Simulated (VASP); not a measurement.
# Sc2TeO2 (Immm) in VASP: single point with PBE

Aim: the single point of Sc2TeO2 with PBE.

All numbers are computed with VASP 6.6.1; they aren't measurements. Logs are shortened: lines on timing, memory, paths and dates and some standing lists are left out, and cuts for length are marked.

## Step 1: The cell of the first run

The structure is orthorhombic, space group Immm (No. 71). Conventional cell: a = 3.699 Å, b = 4.006 Å, c = 12.533 Å, α = 90.00°, β = 90.00°, γ = 90.00°. Sc (site symmetry mm2) has 4 O at 2.10 to 2.16 Å within 2.8 Å. Within 3.8 Å of Te (site symmetry mmm) lie 4 Sc at 2.92 Å and 2 O at 3.37 Å and 2 Te at 3.70 Å. Within 2.8 Å of O (site symmetry mm2) lie 4 Sc at 2.10 to 2.16 Å and 4 O at 2.77 Å.

## Step 2: Single point, PBE

The input, INCAR:

```
SYSTEM = Sc2TeO2
ALGO = Normal
EDIFF = 1E-6
ENCUT = 520
GGA = PE
ISIF = 2
ISMEAR = 0
LASPH = .TRUE.
LCHARG = .FALSE.
LREAL = .FALSE.
LWAVE = .FALSE.
NBANDS = 28
NELM = 80
PREC = Accurate
SIGMA = 0.01
```

The input, KPOINTS:

```
k-points
0
G
  6 6 6
  0 0 0
```

The input, POSCAR:

```
Sc2TeO2
1.0
    3.6986261320      0.0000000000      0.0000000000
    0.0000000000      4.0057451890      0.0000000000
    1.8493130660      2.0028725940      6.2666493050
Sc Te O
2 1 2
Direct
    0.6799377827      0.1799377827      0.6401244346
    0.3200622173      0.8200622173      0.3598755654
    0.0000000000      0.0000000000      0.0000000000
    0.2687408331      0.2687408331      0.4625183338
    0.7312591669      0.7312591669      0.5374816662
```

Potentials or basis: VASP PAW PBE potentials, release 64 (Sc_sv, Te, O).

On the command line:

```bash
> cat potpaw_PBE.64/Sc_sv/POTCAR potpaw_PBE.64/Te/POTCAR potpaw_PBE.64/O/POTCAR > POTCAR
> mpirun -np 1 vasp_std > vasp.out
```

OUTCAR:

```text
SYSTEM = Sc2TeO2
   EDIFF = 1E-6
   ENCUT = 520
   GGA = PE
   ISIF = 2
   ISMEAR = 0
   LASPH = .TRUE.
   LREAL = .FALSE.
   NELM = 80
   PREC = Accurate

 ion  position               nearest neighbor table
   1  0.680  0.180  0.640-   5 2.10   5 2.10   4 2.16   4 2.16   3 2.92   3 2.92   2 3.24   2 3.24
                             2 3.24   2 3.24
   2  0.320  0.820  0.360-   4 2.10   4 2.10   5 2.16   5 2.16   3 2.92   3 2.92   1 3.24   1 3.24
                             1 3.24   1 3.24
   3  0.000  0.000  0.000-   1 2.92   1 2.92   2 2.92   2 2.92
   4  0.269  0.269  0.463-   2 2.10   2 2.10   1 2.16   1 2.16
   5  0.731  0.731  0.537-   1 2.10   1 2.10   2 2.16   2 2.16

  LATTYP: Found a body centered orthorhombic cell.
 ALAT       =     3.6986261320
 B/A-ratio  =     1.0830359831
 C/A-ratio  =     3.3886362565

  Lattice vectors:

 A1 = (   1.8493130660,   2.0028725950,  -6.2666493050)
 A2 = (  -1.8493130660,  -2.0028725940,  -6.2666493050)
 A3 = (  -1.8493130660,   2.0028725940,   6.2666493050)

Analysis of symmetry for initial positions (statically):
=====================================================================
 Subroutine PRICEL returns:
 Original cell was already a primitive cell.

 Routine SETGRP: Setting up the symmetry group for a
 body centered orthorhombic supercell.

 Subroutine GETGRP returns: Found  8 space group operations
 (whereof  8 operations were pure point group operations)
 out of a pool of  8 trial point group operations.

The static configuration has the point symmetry D_2h.

Analysis of symmetry for dynamics (positions and initial velocities):
=====================================================================
 Subroutine PRICEL returns:
 Original cell was already a primitive cell.

 Routine SETGRP: Setting up the symmetry group for a
 body centered orthorhombic supercell.

 Subroutine GETGRP returns: Found  8 space group operations
 (whereof  8 operations were pure point group operations)
 out of a pool of  8 trial point group operations.

The dynamic configuration has the point symmetry D_2h.

 Subroutine INISYM returns: Found  8 space group operations
 (whereof  8 operations are pure point group operations),
 and found     1 'primitive' translations

----------------------------------------------------------------------------------------

                                     Primitive cell

  volume of cell :      92.8451

  direct lattice vectors                    reciprocal lattice vectors
     3.698626132  0.000000000  0.000000000     0.270370663  0.000000000 -0.079787455
     0.000000000  4.005745189  0.000000000     0.000000000  0.249641441 -0.079787455
     1.849313066  2.002872594  6.266649305     0.000000000  0.000000000  0.159574910

  length of vectors
     3.698626132  4.005745189  6.833911834     0.281897736  0.262081832  0.159574910

  position of ions in fractional coordinates (direct lattice)
     0.679937783  0.179937783  0.640124435
     0.320062217  0.820062217  0.359875565
     0.000000000  0.000000000  0.000000000
     0.268740833  0.268740833  0.462518334
     0.731259167  0.731259167  0.537481666

  ion indices of the primitive-cell ions
   primitive index   ion index
                 1           1
                 2           2
                 3           3
                 4           4
                 5           5

----------------------------------------------------------------------------------------

 KPOINTS: k-points

Automatic generation of k-mesh.
 Grid dimensions read from file:
 generate k-points for:    6    6    6

 Generating k-lattice:

  Cartesian coordinates                     Fractional coordinates (reciprocal lattice)
     0.045061777  0.000000000 -0.013297909     0.166666667  0.000000000 -0.000000000
     0.000000000  0.041606907 -0.013297909     0.000000000  0.166666667  0.000000000
     0.000000000  0.000000000  0.026595818     0.000000000  0.000000000  0.166666667

  Length of vectors
     0.046982956  0.043680305  0.026595818

  Shift w.r.t. Gamma in fractional coordinates (k-lattice)
     0.000000000  0.000000000  0.000000000

 Subroutine IBZKPT returns following result:
 ===========================================

 Found     46 irreducible k-points:

 Following reciprocal coordinates:
            Coordinates               Weight
  0.000000  0.000000  0.000000      1.000000
  0.166667  0.000000  0.000000      4.000000
  0.333333  0.000000  0.000000      4.000000
  0.500000  0.000000  0.000000      2.000000
  0.000000  0.166667  0.000000      4.000000
  0.166667  0.166667  0.000000      8.000000
[... 16 lines left out ...]
  0.500000  0.000000  0.166667      4.000000
 -0.333333  0.000000  0.166667      4.000000
 [... further k-points ...]
   k-points           NKPTS =     46   k-points in BZ     NKDIM =     46   number of bands    NBANDS=     28
   number of dos      NEDOS =    301   number of ions     NIONS =      5
   total plane-waves  NPLWV =  45360
   dimension x,y,z NGX =    28 NGY =   30 NGZ =   54
   dimension x,y,z NGXF=    56 NGYF=   60 NGZF=  108
   ions per type =               2   1   2
   NGX,Y,Z   is equivalent  to a cutoff of  12.59, 12.45, 13.14 a.u.
   NGXF,Y,Z  is equivalent  to a cutoff of  25.17, 24.90, 26.27 a.u.
 SYSTEM =  Sc2TeO2
   PREC   = accura    normal or accurate (medium, high low for compatibility)
   ISTART =      0    job   : 0-new  1-cont  2-samecut
   ICHARG =      2    charge: 1-file 2-atom 10-const
   ISPIN  =      1    spin polarized calculation?
   LNONCOLLINEAR =      F non collinear calculations
   LSORBIT =      F    spin-orbit coupling
   LASPH  =      T    aspherical Exc in radial PAW
   ENCUT  =  520.0 eV  38.22 Ry    6.18 a.u.   6.88  7.45 12.71*2*pi/ulx,y,z
   NELM   =     80;   NELMIN=  2; NELMDL= -5     # of ELM steps
   EDIFF  = 0.1E-05   stopping-criterion for ELM
   LREAL  =      F    real-space projection
   EDIFFG = 0.1E-04   stopping-criterion for IOM
   NSW    =      0    number of steps for IOM
   IBRION =     -1    ionic relax: 0-MD 1-quasi-New 2-CG
   NFREE  =      0    steps in history (QN), initial steepest desc. (CG)
   ISIF   =      2    stress and relaxation
   ISYM   =      2    0-nonsym 1-usesym 2-fastsym
   POTIM  = 0.5000    time-step for ionic-motion
   TEBEG  =    0.0;   TEEND  =   0.0 temperature during run
   PSTRESS=    0.0 pullay stress
   NELECT =      40.0000    total number of electrons
   NUPDOWN=      -1.0000    fix difference up-down
   EMIN   =  10.00;   EMAX   =-10.00  energy-range for DOS
   EFERMI =   0.00;   METHOD = LEGACY
   ISMEAR =     0;   SIGMA  =   0.01  broadening in eV -4-tet -1-fermi 0-gaus
   EFERMI_NEDOS =   21; number of points for ismear=-14 and -15
   IALGO  =     38    algorithm
   IMIX   =      4    mixing-type and parameters
     AMIX     =   0.40;   BMIX     =  1.00
     AMIX_MAG =   1.60;   BMIX_MAG =  1.00
  volume/ion in A,a.u.               =      18.57       125.31
  Fermi-wavevector in a.u.,A,eV,Ry     =   1.236446  2.336544 20.800565  1.528798
  Thomas-Fermi vector in A             =   2.371054
   LORBIT       =      0    0 simple, 1 ext, 2 COOP (PROOUT), +10 PAW based schemes
   GGA     = PE    functional components
   LHFCALC =     F    Hartree Fock is set to
   AEXX    =    0.0000 exact exchange contribution
   IVDW    =     0    specifies the selected vdW correction
   LEPSILON=     F    determine dielectric tensor
   LRPA    =     F    only Hartree local field effects (RPA)
 non-spin polarized calculation
 Gauss-broadening in eV      SIGMA  =   0.01
  energy-cutoff  :      520.00
  volume of cell :       92.85
 maximum number of plane-waves:      2527
   NGX = 13   NGY = 15   NGZ = 25

 number of electron      40.0000013 magnetization

 Free energy of the ion-electron system (eV)
  ---------------------------------------------------
  ext. energy  EPLUGINS =         0.00000000
  ---------------------------------------------------
  free energy    TOTEN  =       -39.21263896 eV

  energy without entropy =      -39.21263896  energy(sigma->0) =      -39.21263896

 E-fermi :   5.1570     XC(G=0):  -9.7756

 val. band max:        5.0990587103   @ k =   0.5000   0.0000   0.0000
 cond. band min:       5.9814845169   @ k =   0.0000   0.0000   0.0000
 fundamental gap:      0.8824258065
 Fermi energy:         5.1569838259

 k-point     1 :       0.0000    0.0000    0.0000
  band No.  band energies     occupation
      1     -45.4032      2.00000
      2     -45.3483      2.00000
      3     -24.1818      2.00000
      4     -24.0967      2.00000
      5     -24.0312      2.00000
      6     -23.9810      2.00000
[... 20 lines left out ...]
     27       8.0421      0.00000
     28       8.2068      0.00000

 k-point     2 :       0.1667    0.0000    0.0000
  band No.  band energies     occupation
      1     -45.3981      2.00000
      2     -45.3505      2.00000
      3     -24.1853      2.00000
      4     -24.0835      2.00000
      5     -24.0790      2.00000
      6     -23.9657      2.00000
[... 20 lines left out ...]
     27       8.1088      0.00000
     28       8.4357      0.00000

 k-point     3 :       0.3333    0.0000    0.0000
  band No.  band energies     occupation
      1     -45.3852      2.00000
      2     -45.3576      2.00000
      3     -24.1991      2.00000
      4     -24.1564      2.00000
      5     -24.0483      2.00000
      6     -23.9605      2.00000
[... 20 lines left out ...]
     27       7.8282      0.00000
     28       7.9925      0.00000

 k-point     4 :       0.5000    0.0000    0.0000
  band No.  band energies     occupation
      1     -45.3701      2.00000
      2     -45.3698      2.00000
      3     -24.2024      2.00000
      4     -24.2008      2.00000
      5     -24.0029      2.00000
      6     -24.0028      2.00000
[... 578 lines left out ...]
     27       7.7179      0.00000
     28       8.0156      0.00000

 k-point    23 :       0.5000    0.0000    0.1667
  band No.  band energies     occupation
      1     -45.3701      2.00000
      2     -45.3698      2.00000
      3     -24.2029      2.00000
      4     -24.2003      2.00000
      5     -24.0029      2.00000
      6     -24.0028      2.00000
[... 20 lines left out ...]
     27       7.6626      0.00000
     28       8.3107      0.00000

 k-point    24 :      -0.3333    0.0000    0.1667
  band No.  band energies     occupation
      1     -45.3851      2.00000
      2     -45.3577      2.00000
      3     -24.1971      2.00000
      4     -24.1575      2.00000
      5     -24.0484      2.00000
      6     -23.9604      2.00000
[... 20 lines left out ...]
     27       7.9044      0.00000
     28       7.9693      0.00000

 [... further k-points ...]
[... 5 lines left out ...]
  --------------------------------------------------------------------------------------
  -------------------------------------------------------------------------------------
  Total        0.3611912      0.4246690      0.1690211     -0.0000000     -0.0000000      0.0000000
  in kB        6.2328775      7.3282798      2.9167040     -0.0000000     -0.0000000      0.0000000
  external PRESSURE =       5.4926204 kB  Pullay stress =       0.0000000 kB

 VOLUME and BASIS-vectors are now :
 -----------------------------------------------------------------------------
  energy-cutoff  :      520.00
  volume of cell :       92.85
      direct lattice vectors                 reciprocal lattice vectors
     3.698626132  0.000000000  0.000000000     0.270370663  0.000000000 -0.079787455
     0.000000000  4.005745189  0.000000000     0.000000000  0.249641441 -0.079787455
     1.849313066  2.002872594  6.266649305     0.000000000  0.000000000  0.159574910

 POSITION                                       TOTAL-FORCE (eV/Angst)
 -----------------------------------------------------------------------------------
      3.69863      2.00287      4.01144         0.000000     -0.000000      0.079448
      1.84931      4.00575      2.25521        -0.000000      0.000000     -0.079448
      0.00000      0.00000      0.00000         0.000000      0.000000      0.000000
      1.84931      2.00287      2.89844         0.000000      0.000000     -0.005650
      3.69863      4.00575      3.36821        -0.000000     -0.000000      0.005650
 -----------------------------------------------------------------------------------
    total drift:                                0.000000      0.000000      0.000000

  FREE ENERGIE OF THE ION-ELECTRON SYSTEM (eV)
  ---------------------------------------------------
  free  energy   TOTEN  =       -39.2126389557 eV

  energy  without entropy=      -39.2126389557  energy(sigma->0) =      -39.21263896
```

Run time: 53 s. Hardware: 1 thread of Intel Xeon 6975P-C (Granite Rapids), shared host; peak memory 0.27 GiB.

Results:

```yaml
Free_energy: -39.2126 eV
Pressure: 0.5 GPa
Largest_force: 0.079 eV/Å
Band_gap_on_the_k_mesh: 0.88 eV (least direct gap 1.30 eV)
```

Forces in eV/Å, atoms in the order of the input:
```
Sc   0.000  0.000  0.079
Sc   0.000  0.000 -0.079
Te   0.000  0.000  0.000
O    0.000  0.000 -0.006
O    0.000  0.000  0.006
```

Stress tensor (GPa, compression positive):
```
0.62 0.00 0.00
0.00 0.73 0.00
0.00 0.00 0.29
```

Levels at points of the mesh, in eV from the valence-band top:
```csv
k point,band 17,band 18,band 19,band 20,band 21,band 22,band 23,band 24
"(0.00, 0.00, 0.00)",-3.64,-2.48,-0.78,-0.53,0.88,1.63,1.93,2.40
"(0.50, 0.00, 0.00)",-4.34,-3.92,-3.00,0.00,1.30,1.65,2.07,2.13
"(0.00, 0.50, 0.00)",-5.10,-3.34,-2.28,-0.40,1.09,1.46,1.67,2.02
"(0.50, 0.50, 0.00)",-4.45,-3.85,-2.66,-2.18,1.02,1.06,1.65,1.71
"(0.00, 0.00, 0.50)",-3.63,-3.33,-0.74,-0.69,0.89,1.49,2.01,2.11
```

Caveat: spin-orbit coupling is left out, which moves the levels of the heavy elements. A k mesh can miss the band edges.
